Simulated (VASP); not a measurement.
Computed with revPBE GGA, VASP's PBE PAW potentials (set 64) (plane waves; VASP).

VASP input:

KPOINTS:
```
Automatic mesh
0
Gamma
14 14 14
0 0 0
```

**INCAR**
```
SYSTEM=VN
PREC=Accurate; ENCUT=520; LREAL=.FALSE.
LASPH=.TRUE.
EDIFF=1E-6; NELM=100; ALGO=Normal
LMAXMIX=4
ISMEAR=1; SIGMA=0.1
GGA=RE
IBRION=2; NSW=60; ISIF=3
EDIFFG=-0.01
LWAVE=.FALSE.; LCHARG=.FALSE.
```

File POSCAR:
```
VN
1
    0.0000000000     2.0700000000     2.0700000000
    2.0700000000     0.0000000000     2.0700000000
    2.0700000000     2.0700000000     0.0000000000
V N
1 1
Direct
  0.0000000000   0.0000000000   0.0000000000
  0.5000000000   0.5000000000   0.5000000000
```

POTCAR, in this order: V_sv N (PBE.64 set). Program: vasp_std.

Task: What will the output report for the number of irreducible k-points (NKPTS), largest plane-wave count, number of space-group operations, FFT grid (NGX, NGY, NGZ)?

Result: 
The number of irreducible k-points (NKPTS) is 104. The largest plane-wave count is 531. The number of space-group operations is 48 and the FFT grid (NGX, NGY, NGZ) is 24 × 24 × 24.

The compound is VN in the rock salt structure, which distorts at low temperature. The cell relaxation met its force criterion at the first step, so the cell stayed at its starting size. The run is not spin-polarised, so no magnetic state was tried. VASP warned that the highest band is occupied, so more bands are needed.
